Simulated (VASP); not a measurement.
These are PBE GGA, VASP's PBE PAW potentials (set 64) (plane waves; VASP 6.6.1) values and carry that method's errors.

The input files of a VASP run:

File KPOINTS:
```
Automatic mesh
0
Gamma
4 4 4
0 0 0
```

File POSCAR:
```
Ge3Si5
1
    5.5592791657    -0.0026546340     0.0000000000
   -0.0026546340     5.5592791657     0.0000000000
    0.0000000000    -0.0000000000     5.5586945765
Ge Si
3 5
Direct
  0.9966898602   0.9966898602   0.9967708571
  0.2500000000   0.2500000000   0.2564536015
  0.5033101398   0.5033101398   0.9967708571
  0.7500000000   0.7500000000   0.2561143599
  0.5031377788   0.9968622212   0.5031336837
  0.7500000000   0.2500000000   0.7438114785
  0.9968622212   0.5031377788   0.5031336837
  0.2500000000   0.7500000000   0.7438114785
```

INCAR:
```
! general
SYSTEM   =  Ge3Si5
PREC     =  Accurate
ENCUT    =  400
LREAL    =  F
LASPH    =  T

! electronic loop
EDIFF    =  1E-6
NELM     =  100
ALGO     =  Normal
LMAXMIX  =  4

! smearing
ISMEAR   =  0
SIGMA    =  0.05

! functional
GGA      =  PE

! ions
IBRION   =  2
NSW      =  60
ISIF     =  3
EDIFFG   =  -0.02

! output
LWAVE    =  F
LCHARG   =  F
```

POTCAR, in this order: Ge_d Si (PBE.64 set). Program: vasp_std.

Output of the run:

File OUTCAR:
```
 ion  position               nearest neighbor table
   1  0.997  0.997  0.997-   4 2.42   6 2.42   8 2.42   2 2.46
   2  0.250  0.250  0.256-   5 2.42   7 2.42   1 2.46   3 2.46
   3  0.503  0.503  0.997-   4 2.42   6 2.42   8 2.42   2 2.46
   4  0.750  0.750  0.256-   5 2.38   7 2.38   1 2.42   3 2.42
   5  0.503  0.997  0.503-   6 2.38   8 2.38   4 2.38   2 2.42
   6  0.750  0.250  0.744-   5 2.38   7 2.38   1 2.42   3 2.42
   7  0.997  0.503  0.503-   6 2.38   8 2.38   4 2.38   2 2.42
   8  0.250  0.750  0.744-   5 2.38   7 2.38   1 2.42   3 2.42
  LATTYP: Found a base centered orthorhombic cell.
 ALAT       =     7.8582537737
 B/A-ratio  =     1.0009554844
 C/A-ratio  =     0.7073702042
 Subroutine PRICEL returns:
 Original cell was already a primitive cell.
 Subroutine GETGRP returns: Found  4 space group operations
The static configuration has the point symmetry C_1h.
 The point group associated with its full space group is C_2v.
The dynamic configuration has the point symmetry C_1h.
 Subroutine INISYM returns: Found  4 space group operations
 Subroutine IBZKPT returns following result:
 Found     21 irreducible k-points:

 Following reciprocal coordinates:
            Coordinates               Weight
  0.000000  0.000000  0.000000      1.000000
  0.250000 -0.000000  0.000000      4.000000
  0.500000 -0.000000  0.000000      2.000000
  0.250000  0.250000  0.000000      2.000000
  0.500000  0.250000  0.000000      4.000000
 -0.250000  0.250000  0.000000      2.000000
  0.500000  0.500000  0.000000      1.000000
  0.000000  0.000000  0.250000      2.000000
  0.250000 -0.000000  0.250000      8.000000
  0.500000 -0.000000  0.250000      4.000000
  0.250000  0.250000  0.250000      4.000000
  0.500000  0.250000  0.250000      8.000000
 -0.250000  0.250000  0.250000      4.000000
  0.500000  0.500000  0.250000      2.000000
  0.000000  0.000000  0.500000      1.000000
...
```

File OSZICAR:
```
       N       E                     dE             d eps       ncg     rms          rms(c)
DAV:   1     0.508381952388E+03    0.50838E+03   -0.25174E+04  1868   0.278E+03
DAV:   2     0.498337787380E+02   -0.45855E+03   -0.44449E+03  1554   0.743E+02
DAV:   3    -0.364245680130E+02   -0.86258E+02   -0.82863E+02  1834   0.182E+02
DAV:   4    -0.409181701952E+02   -0.44936E+01   -0.44626E+01  1868   0.491E+01
DAV:   5    -0.410454258843E+02   -0.12726E+00   -0.12700E+00  1986   0.840E+00    0.830E+00
DAV:   6    -0.406866961562E+02    0.35873E+00   -0.24789E-01  1850   0.289E+00    0.500E+00
DAV:   7    -0.405127662751E+02    0.17393E+00   -0.41453E-01  1740   0.337E+00    0.336E-01
DAV:   8    -0.405170355887E+02   -0.42693E-02   -0.39024E-02  1918   0.316E+00    0.211E-01
DAV:   9    -0.405187101368E+02   -0.16745E-02   -0.46211E-03  2035   0.156E+00    0.117E-01
DAV:  10    -0.405189849041E+02   -0.27477E-03   -0.66877E-04  1966   0.245E-01    0.659E-02
DAV:  11    -0.405191585658E+02   -0.17366E-03   -0.27018E-04  2065   0.207E-01    0.990E-03
DAV:  12    -0.405191628923E+02   -0.43265E-05   -0.32384E-05  2439   0.641E-02    0.600E-03
DAV:  13    -0.405191648819E+02   -0.19896E-05   -0.78805E-06  1744   0.673E-02    0.374E-03
DAV:  14    -0.405191651303E+02   -0.24838E-06   -0.10243E-06  1075   0.165E-02
   1 F= -.40519165E+02 E0= -.40519165E+02  d E =-.405192E+02
       N       E                     dE             d eps       ncg     rms          rms(c)
DAV:   1    -0.405205608149E+02   -0.13959E-02   -0.28620E-02  2114   0.197E+00    0.220E-01
DAV:   2    -0.405196495182E+02    0.91130E-03   -0.27595E-03  2072   0.682E-01    0.114E-01
DAV:   3    -0.405193014221E+02    0.34810E-03   -0.78031E-04  2186   0.347E-01    0.278E-02
DAV:   4    -0.405192847506E+02    0.16671E-04   -0.10780E-04  1851   0.242E-01    0.172E-02
DAV:   5    -0.405192783654E+02    0.63852E-05   -0.19917E-05  1911   0.148E-01    0.767E-03
DAV:   6    -0.405192778119E+02    0.55349E-06   -0.10496E-05  1348   0.452E-02    0.312E-03
DAV:   7    -0.405192776197E+02    0.19212E-06   -0.20279E-06  1196   0.159E-02
   2 F= -.40519278E+02 E0= -.40519278E+02  d E =-.112489E-03
```

File OUTCAR:
```
------------------------ aborting loop because EDIFF is reached ----------------------------------------
  FORCE on cell =-STRESS in cart. coord.  units (eV):
  Direction    XX          YY          ZZ          XY          YZ          ZX
  --------------------------------------------------------------------------------------
  Total       -0.0262843     -0.0262843     -0.0208727     -0.0649120      0.0000000      0.0000000
  in kB       -0.2447201     -0.2447201     -0.1943355     -0.6043623      0.0000000      0.0000000
  external PRESSURE =      -0.2279252 kB  Pullay stress =       0.0000000 kB
  volume of cell :      172.08
      direct lattice vectors                 reciprocal lattice vectors
     5.562308719 -0.000994265  0.000000000     0.179781469  0.000032136  0.000000000
    -0.000994265  5.562308719  0.000000000     0.000032136  0.179781469  0.000000000
     0.000000000 -0.000000000  5.561958555     0.000000000  0.000000000  0.179792782
 POSITION                                       TOTAL-FORCE (eV/Angst)
 -----------------------------------------------------------------------------------
      5.54328      5.54328      5.54355         0.001314      0.001314      0.010682
      1.39033      1.39033      1.42642        -0.000000      0.000000     -0.012743
      2.79869      2.79869      5.54355        -0.001314     -0.001314      0.010682
      4.17099      4.17099      1.42446         0.000000      0.000000     -0.012365
      2.79716      5.54481      2.79723        -0.002521      0.002521      0.006317
      4.17148      1.38983      4.13867         0.000000      0.000000     -0.004445
      5.54481      2.79716      2.79723         0.002521     -0.002521      0.006317
      1.38983      4.17148      4.13867        -0.000000      0.000000     -0.004445
 -----------------------------------------------------------------------------------
    total drift:                                0.000000      0.000000     -0.001968
  FREE ENERGIE OF THE ION-ELECTRON SYSTEM (eV)
  ---------------------------------------------------
  free  energy   TOTEN  =       -40.5192776197 eV

  energy  without entropy=      -40.5192776197  energy(sigma->0) =      -40.51927762

 reached required accuracy - stopping structural energy minimisation
```
(Selected blocks of OUTCAR.)

File CONTCAR:
```
Ge3Si5
   1.00000000000000
     5.5623087186079880   -0.0009942653019007    0.0000000000000000
    -0.0009942653019007    5.5623087186079880    0.0000000000000000
     0.0000000000000000   -0.0000000000000000    5.5619585546402917
  Ge              Si
     3     5
Direct
     0.9967574920523974    0.9967574920523974    0.9966911424932926
     0.2500000000000000    0.2500000000000000    0.2564604226120263
     0.5032425079476026    0.5032425079476026    0.9966911424932926
     0.7500000000000000    0.7500000000000000    0.2561071702888016
     0.5030563455857900    0.9969436544142100    0.5029224900541176
     0.7500000000000000    0.2500000000000000    0.7441025710021795
     0.9969436544142100    0.5030563455857900    0.5029224900541176
     0.2500000000000000    0.7500000000000000    0.7441025710021795
```
